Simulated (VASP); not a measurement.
# Si (a cell with a defect) in VASP: single point with PBE

Aim: the single point of Si (a cell with a defect) with PBE.

Program: VASP 6.6.1. These are calculated values, not measurements. Logs are shortened: lines on timing, memory, paths and dates and some standing lists are left out, and cuts for length are marked.

## Step 1: The cell of the first run

The cell holds a defect, 17 atoms: a = 7.679 Å, b = 7.679 Å, c = 7.679 Å, α = 60.00°, β = 60.00°, γ = 60.00°.

## Step 2: Single point, PBE

INCAR

```
  ALGO = Normal
  EDIFF = 1E-7
  ENCUT = 520
  GGA = PE
  ISIF = 2
  ISMEAR = 0
  LASPH = T
  LCHARG = T
  LELF = T
  LREAL = Auto
  LVHAR = T
  LWAVE = F
  NBANDS = 48
  NELM = 100
  PREC = Accurate
  SIGMA = 0.05
```

KPOINTS

```
k-points
0
Gamma
  2 2 2
```

POSCAR

```
Si
1.0
    0.0000000000      5.4300000000      5.4300000000
    5.4300000000      0.0000000000      5.4300000000
    5.4300000000      5.4300000000      0.0000000000
Si
17
Direct
    0.0112734807     -0.0340055249      0.0114731123
    0.1185753223      0.1200576427      0.1187633517
   -0.0223224678      0.0078869245      0.5073287293
    0.1185616022      0.1200726519      0.6428207182
   -0.0007357274      0.4918235727     -0.0005683241
    0.1359751381      0.5919073665      0.1361515654
   -0.0007465009      0.4918360037      0.5096638122
    0.1142590239      0.6301002762      0.6279124309
    0.5071339779      0.0078768877     -0.0221240331
    0.6426186004      0.1200604052      0.1187627993
    0.5071219153      0.0078902394      0.5073230203
    0.6098767956      0.1701876611      0.6100725599
    0.5094897790      0.4918267956     -0.0005711786
    0.6277425414      0.6300876611      0.1144373849
    0.4855046961      0.5433175875      0.4856811234
    0.6277352670      0.6301046961      0.6279093002
    0.3504549724     -0.0515634438      0.3506634438
```

Potentials or basis: VASP PAW PBE potentials, release 64 (Si).

Run with:

```
cat potpaw_PBE.64/Si/POTCAR > POTCAR
mpirun -np 1 vasp_std > vasp.out
```

OUTCAR:

```text
EDIFF = 1E-7
   ENCUT = 520
   GGA = PE
   ISIF = 2
   ISMEAR = 0
   LASPH = T
   LREAL = Auto
   NELM = 100
   PREC = Accurate

 ion  position               nearest neighbor table
   1  0.011  0.966  0.011-   4 2.32  10 2.32   2 2.32   6 2.35
   2  0.119  0.120  0.119-   1 2.32   5 2.33   9 2.44   3 2.44  17 2.56
   3  0.978  0.008  0.507-  12 2.32   8 2.37  17 2.38   4 2.44   2 2.44
   4  0.119  0.120  0.643-   1 2.32   7 2.33  11 2.44   3 2.44  17 2.56
   5  0.999  0.492  0.999-   8 2.33  14 2.33   2 2.33   6 2.35
   6  0.136  0.592  0.136-   1 2.35   7 2.35   5 2.35  13 2.35
   7  0.999  0.492  0.510-   8 2.33  16 2.33   4 2.33   6 2.35
   8  0.114  0.630  0.628-   7 2.33   5 2.33  15 2.34   3 2.37  17 3.03
   9  0.507  0.008  0.978-  12 2.32  14 2.37  17 2.38  10 2.44   2 2.44
  10  0.643  0.120  0.119-   1 2.32  13 2.33   9 2.44  11 2.44  17 2.56
  11  0.507  0.008  0.507-  12 2.32  16 2.37  17 2.38   4 2.44  10 2.44
  12  0.610  0.170  0.610-   3 2.32  11 2.32   9 2.32  15 2.34
  13  0.509  0.492  0.999-  16 2.33  14 2.33  10 2.33   6 2.35
  14  0.628  0.630  0.114-   5 2.33  13 2.33  15 2.34   9 2.37  17 3.03
  15  0.486  0.543  0.486-  12 2.34  14 2.34  16 2.34   8 2.34  17 2.54
  16  0.628  0.630  0.628-   7 2.33  13 2.33  15 2.34  11 2.37  17 3.03
  17  0.350  0.948  0.351-   3 2.38  11 2.38   9 2.38  15 2.54   2 2.56  10 2.56   4 2.56  16 3.03
                             8 3.03  14 3.03

  LATTYP: Found a face centered cubic cell.
 ALAT       =    10.8600000000

  Lattice vectors:

 A1 = (   0.0000000000,   5.4300000000,   5.4300000000)
 A2 = (   5.4300000000,   0.0000000000,   5.4300000000)
 A3 = (   5.4300000000,   5.4300000000,   0.0000000000)

Analysis of symmetry for initial positions (statically):
=====================================================================
 Subroutine PRICEL returns:
 Original cell was already a primitive cell.

 Routine SETGRP: Setting up the symmetry group for a
 face centered cubic supercell.

 Subroutine GETGRP returns: Found  2 space group operations
 (whereof  1 operations were pure point group operations)
 out of a pool of 48 trial point group operations.

The static configuration has the point symmetry C_1 .
 The point group associated with its full space group is C_1h.

Analysis of symmetry for dynamics (positions and initial velocities):
=====================================================================
 Subroutine PRICEL returns:
 Original cell was already a primitive cell.

 Routine SETGRP: Setting up the symmetry group for a
 face centered cubic supercell.

 Subroutine GETGRP returns: Found  2 space group operations
 (whereof  1 operations were pure point group operations)
 out of a pool of 48 trial point group operations.

The dynamic configuration has the point symmetry C_1 .
 The point group associated with its full space group is C_1h.

 Subroutine INISYM returns: Found  2 space group operations
 (whereof  1 operations are pure point group operations),
 and found     1 'primitive' translations

----------------------------------------------------------------------------------------

                                     Primitive cell

  volume of cell :     320.2060

  direct lattice vectors                    reciprocal lattice vectors
     0.000000000  5.430000000  5.430000000    -0.092081031  0.092081031  0.092081031
     5.430000000  0.000000000  5.430000000     0.092081031 -0.092081031  0.092081031
     5.430000000  5.430000000  0.000000000     0.092081031  0.092081031 -0.092081031

  length of vectors
     7.679179644  7.679179644  7.679179644     0.159489025  0.159489025  0.159489025

  position of ions in fractional coordinates (direct lattice)
     0.011273481  0.965994475  0.011473112
     0.118575322  0.120057643  0.118763352
     0.977677532  0.007886924  0.507328729
     0.118561602  0.120072652  0.642820718
     0.999264273  0.491823573  0.999431676
     0.135975138  0.591907367  0.136151565
[... 9 lines left out ...]
     0.627735267  0.630104696  0.627909300
     0.350454972  0.948436556  0.350663444

  ion indices of the primitive-cell ions
   primitive index   ion index
                 1           1
                 2           2
                 3           3
                 4           4
                 5           5
                 6           6
[... 9 lines left out ...]
                16          16
                17          17

----------------------------------------------------------------------------------------

 KPOINTS: k-points

Automatic generation of k-mesh.
 Grid dimensions read from file:
 generate k-points for:    2    2    2

 Generating k-lattice:

  Cartesian coordinates                     Fractional coordinates (reciprocal lattice)
    -0.046040516  0.046040516  0.046040516     0.500000000  0.000000000  0.000000000
     0.046040516 -0.046040516  0.046040516     0.000000000  0.500000000  0.000000000
     0.046040516  0.046040516 -0.046040516     0.000000000  0.000000000  0.500000000

  Length of vectors
     0.079744512  0.079744512  0.079744512

  Shift w.r.t. Gamma in fractional coordinates (k-lattice)
     0.000000000  0.000000000  0.000000000

 Subroutine IBZKPT returns following result:
 ===========================================

 Found      6 irreducible k-points:

 Following reciprocal coordinates:
            Coordinates               Weight
  0.000000  0.000000  0.000000      1.000000
  0.500000  0.000000  0.000000      2.000000
  0.000000  0.500000  0.000000      1.000000
  0.000000  0.000000  0.500000      1.000000
  0.500000  0.500000  0.000000      2.000000
  0.000000  0.500000  0.500000      1.000000
   k-points           NKPTS =      6   k-points in BZ     NKDIM =      6   number of bands    NBANDS=     48
   number of dos      NEDOS =    301   number of ions     NIONS =     17
   total plane-waves  NPLWV = 216000
   dimension x,y,z NGX =    60 NGY =   60 NGZ =   60
   dimension x,y,z NGXF=   120 NGYF=  120 NGZF=  120
   ions per type =              17
   NGX,Y,Z   is equivalent  to a cutoff of  12.99, 12.99, 12.99 a.u.
   NGXF,Y,Z  is equivalent  to a cutoff of  25.98, 25.98, 25.98 a.u.
 SYSTEM =  unknown system
   PREC   = accura    normal or accurate (medium, high low for compatibility)
   ISTART =      0    job   : 0-new  1-cont  2-samecut
   ICHARG =      2    charge: 1-file 2-atom 10-const
   ISPIN  =      1    spin polarized calculation?
   LNONCOLLINEAR =      F non collinear calculations
   LSORBIT =      F    spin-orbit coupling
   LASPH  =      T    aspherical Exc in radial PAW
   ENCUT  =  520.0 eV  38.22 Ry    6.18 a.u.  14.28 14.28 14.28*2*pi/ulx,y,z
   NELM   =    100;   NELMIN=  2; NELMDL= -5     # of ELM steps
   EDIFF  = 0.1E-06   stopping-criterion for ELM
   LREAL  =      T    real-space projection
   EDIFFG = 0.1E-05   stopping-criterion for IOM
   NSW    =      0    number of steps for IOM
   IBRION =     -1    ionic relax: 0-MD 1-quasi-New 2-CG
   NFREE  =      0    steps in history (QN), initial steepest desc. (CG)
   ISIF   =      2    stress and relaxation
   ISYM   =      2    0-nonsym 1-usesym 2-fastsym
   POTIM  = 0.5000    time-step for ionic-motion
   TEBEG  =    0.0;   TEEND  =   0.0 temperature during run
   PSTRESS=    0.0 pullay stress
   NELECT =      68.0000    total number of electrons
   NUPDOWN=      -1.0000    fix difference up-down
   EMIN   =  10.00;   EMAX   =-10.00  energy-range for DOS
   EFERMI =   0.00;   METHOD = LEGACY
   ISMEAR =     0;   SIGMA  =   0.05  broadening in eV -4-tet -1-fermi 0-gaus
   EFERMI_NEDOS =   21; number of points for ismear=-14 and -15
   IALGO  =     38    algorithm
   IMIX   =      4    mixing-type and parameters
     AMIX     =   0.40;   BMIX     =  1.00
     AMIX_MAG =   1.60;   BMIX_MAG =  1.00
  volume/ion in A,a.u.               =      18.84       127.11
  Fermi-wavevector in a.u.,A,eV,Ry     =   0.976715  1.845724 12.979587  0.953973
  Thomas-Fermi vector in A             =   2.107356
   LORBIT       =      0    0 simple, 1 ext, 2 COOP (PROOUT), +10 PAW based schemes
   GGA     = PE    functional components
   LHFCALC =     F    Hartree Fock is set to
   AEXX    =    0.0000 exact exchange contribution
   IVDW    =     0    specifies the selected vdW correction
   LEPSILON=     F    determine dielectric tensor
   LRPA    =     F    only Hartree local field effects (RPA)
 non-spin polarized calculation
 Gauss-broadening in eV      SIGMA  =   0.05
  energy-cutoff  :      520.00
  volume of cell :      320.21
 maximum number of plane-waves:      8646
 NGX is ok and might be reduce to    60
   NGX = 29   NGY = 29   NGZ = 29

 number of electron      68.0000000 magnetization

 Free energy of the ion-electron system (eV)
  ---------------------------------------------------
  ext. energy  EPLUGINS =         0.00000000
  ---------------------------------------------------
  free energy    TOTEN  =       -87.79848401 eV

  energy without entropy =      -87.78846116  energy(sigma->0) =      -87.79347259

 E-fermi :   6.8529     XC(G=0):  -9.6865

 val. band max:        6.7653560258   @ k =   0.0000   0.0000   0.0000
 cond. band min:       6.8676857357   @ k =   0.5000   0.5000   0.0000
 fundamental gap:      0.1023297099
 Fermi energy:         6.8528945373

 k-point     1 :       0.0000    0.0000    0.0000
  band No.  band energies     occupation
      1      -6.2783      2.00000
      2      -3.8417      2.00000
      3      -3.6269      2.00000
      4      -3.6269      2.00000
      5      -3.4847      2.00000
      6      -2.7053      2.00000
[... 38 lines left out ...]
     45       8.2921      0.00000
     46       8.8756      0.00000

 k-point     2 :       0.5000    0.0000    0.0000
  band No.  band energies     occupation
      1      -5.8463      2.00000
      2      -4.9777      2.00000
      3      -3.5997      2.00000
      4      -3.4399      2.00000
      5      -3.2616      2.00000
      6      -2.9884      2.00000
[... 38 lines left out ...]
     45       9.7341      0.00000
     46       9.8957      0.00000

 k-point     3 :       0.0000    0.5000    0.0000
  band No.  band energies     occupation
      1      -5.8906      2.00000
      2      -4.8892      2.00000
      3      -3.4828      2.00000
      4      -3.4184      2.00000
      5      -3.4183      2.00000
      6      -2.9877      2.00000
[... 38 lines left out ...]
     45       9.8506      0.00000
     46      10.0741      0.00000

 k-point     4 :       0.0000    0.0000    0.5000
  band No.  band energies     occupation
      1      -5.8463      2.00000
      2      -4.9776      2.00000
      3      -3.5997      2.00000
      4      -3.4399      2.00000
      5      -3.2615      2.00000
      6      -2.9884      2.00000
[... 38 lines left out ...]
     45       9.7342      0.00000
     46       9.8958      0.00000

 k-point     5 :       0.5000    0.5000    0.0000
  band No.  band energies     occupation
      1      -5.7192      2.00000
      2      -4.7080      2.00000
      3      -4.0246      2.00000
      4      -3.8746      2.00000
      5      -3.8207      2.00000
      6      -3.6314      2.00000
[... 38 lines left out ...]
     45      10.1735      0.00000
     46      10.4049      0.00000

 k-point     6 :       0.0000    0.5000    0.5000
  band No.  band energies     occupation
      1      -5.7193      2.00000
      2      -4.7080      2.00000
      3      -4.0245      2.00000
      4      -3.8747      2.00000
      5      -3.8207      2.00000
      6      -3.6314      2.00000
[... 38 lines left out ...]
     45      10.1733      0.00000
     46      10.4049      0.00000
 [bands above 46 left out]

------------------------ aborting loop because EDIFF is reached ----------------------------------------

  FORCE on cell =-STRESS in cart. coord.  units (eV):
  Direction    XX          YY          ZZ          XY          YZ          ZX
  --------------------------------------------------------------------------------------
  -------------------------------------------------------------------------------------
  Total        9.7854835      9.7852502      9.7852502      0.9918294      0.9922147     -0.9918295
  in kB       48.9624778     48.9613104     48.9613104      4.9627005      4.9646287     -4.9627010
  external PRESSURE =      48.9616996 kB  Pullay stress =       0.0000000 kB

 VOLUME and BASIS-vectors are now :
 -----------------------------------------------------------------------------
  energy-cutoff  :      520.00
  volume of cell :      320.21
      direct lattice vectors                 reciprocal lattice vectors
     0.000000000  5.430000000  5.430000000    -0.092081031  0.092081031  0.092081031
     5.430000000  0.000000000  5.430000000     0.092081031 -0.092081031  0.092081031
     5.430000000  5.430000000  0.000000000     0.092081031  0.092081031 -0.092081031

 POSITION                                       TOTAL-FORCE (eV/Angst)
 -----------------------------------------------------------------------------------
      5.30765      0.12351      5.30656         0.065481     -0.066474      0.066474
      1.29680      1.28875      1.29578         0.034716      0.010655      0.034630
      2.79762      8.06358      5.35161         0.021737     -0.022280      0.054892
      4.14251      4.13431      1.29578        -0.010991     -0.034460      0.034460
      8.09752     10.85292      8.09661         0.019155     -0.000888      0.018862
      3.95336      1.47765      3.95240         0.076495     -0.076112      0.076112
[... 9 lines left out ...]
      6.83102      6.81815      6.83007         0.008029     -0.008865      0.007833
      7.05411      3.80707      7.05298        -0.332688      0.332581     -0.332581
 -----------------------------------------------------------------------------------
    total drift:                                0.003758      0.000056      0.008672

  FREE ENERGIE OF THE ION-ELECTRON SYSTEM (eV)
  ---------------------------------------------------
  free  energy   TOTEN  =       -87.7984840141 eV

  energy  without entropy=      -87.7884611622  energy(sigma->0) =      -87.79347259
```

Wall time 5.2 min (1 thread of AMD EPYC 7R43 (Zen 3), shared host); peak memory 0.41 GiB.

Results:

- Free energy: -87.7985 eV
- Pressure: 4.9 GPa
- Largest force: 0.576 eV/Å
- Band gap on the k mesh: zero (band 34 reaches 6.87 eV, above the bottom of band 35 at 6.77 eV)

Forces in eV/Å, atoms in the order of the input:
```
Si   0.065 -0.066  0.066
Si   0.035  0.011  0.035
Si   0.022 -0.022  0.055
Si  -0.011 -0.034  0.034
Si   0.019 -0.001  0.019
Si   0.076 -0.076  0.076
Si   0.001 -0.019  0.019
Si   0.008 -0.008  0.009
Si   0.055 -0.021  0.021
Si   0.035 -0.035 -0.011
Si   0.022 -0.055  0.022
Si  -0.020  0.021 -0.021
Si   0.019 -0.019  0.001
Si   0.009 -0.008  0.008
Si  -0.010  0.010 -0.010
Si   0.008 -0.009  0.008
Si  -0.333  0.333 -0.333
```

Stress tensor (GPa, compression positive):
```
 4.90  0.50 -0.50
 0.50  4.90  0.50
-0.50  0.50  4.90
```

Levels at points of the mesh, in eV from the Fermi level:
```csv
k point,band 32,band 33,band 34,band 35,band 36,band 37
"(0.00, 0.00, 0.00)",-0.74,-0.74,-0.45,-0.09,-0.09,0.14
"(0.50, 0.00, 0.00)",-1.41,-1.16,-0.18,0.21,0.81,0.85
"(0.00, 0.50, 0.00)",-1.35,-1.35,-0.28,0.42,0.42,1.12
"(0.00, 0.00, 0.50)",-1.41,-1.16,-0.18,0.21,0.81,0.85
"(0.50, 0.50, 0.00)",-1.80,-0.87,0.01,0.52,1.19,1.29
"(0.00, 0.50, 0.50)",-1.80,-0.87,0.01,0.52,1.19,1.29
```

Caveat: the k points lie up to 0.50 Å⁻¹ apart.
